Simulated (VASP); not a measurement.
VASP runs on BaTe (rock salt) share one base input (PBE GGA, plane waves, VASP's PBE PAW potentials (set 64)) and change the settings named in each case.

INCAR:
```
! general
SYSTEM  = BaTe
PREC    = Accurate
ENCUT   = 400
LREAL   = .FALSE.
LASPH   = .TRUE.

! electronic loop
EDIFF   = 1E-6
NELM    = 100
ALGO    = Normal
LMAXMIX = 4

! smearing
ISMEAR  = 0
SIGMA   = 0.05

! functional
GGA     = PE

! ions
ISIF    = 2

! output
LWAVE   = .FALSE.
LCHARG  = .FALSE.
```

KPOINTS:
```
Automatic
0
gamma
 6 6 6
0 0 0
```

POSCAR:
```
BaTe
1
    0.0000000000     3.5000000000     3.5000000000
    3.5000000000     0.0000000000     3.5000000000
    3.5000000000     3.5000000000     0.0000000000
Ba Te
1 1
Direct
  0.0000000000   0.0000000000   0.0000000000
  0.5000000000   0.5000000000   0.5000000000
```

POTCAR, in this order: Ba_sv Te (PBE.64 set). Program: vasp_std.

```json
[
 {"change": "base run", "E (eV/atom)": "-4.3084", "P (GPa)": "1.17", "gap on the mesh (eV)": "1.52", "electronic steps": "12"},
 {"change": "EDIFF = 1E-2", "E (eV/atom)": "-4.3079", "P (GPa)": "1.41", "gap on the mesh (eV)": "1.52", "electronic steps": "8"},
 {"change": "EDIFF = 1E-3", "E (eV/atom)": "-4.3083", "P (GPa)": "1.14", "gap on the mesh (eV)": "1.50", "electronic steps": "9"},
 {"change": "EDIFF = 1E-4", "E (eV/atom)": "-4.3084", "P (GPa)": "1.17", "gap on the mesh (eV)": "1.52", "electronic steps": "11"},
 {"change": "EDIFF = 1E-5", "E (eV/atom)": "-4.3084", "P (GPa)": "1.17", "gap on the mesh (eV)": "1.52", "electronic steps": "12"},
 {"change": "EDIFF = 1E-8", "E (eV/atom)": "-4.3084", "P (GPa)": "1.16", "gap on the mesh (eV)": "1.52", "electronic steps": "17"}
]
```

The compound is BaTe in the rock salt structure. The cell was not relaxed at this level.
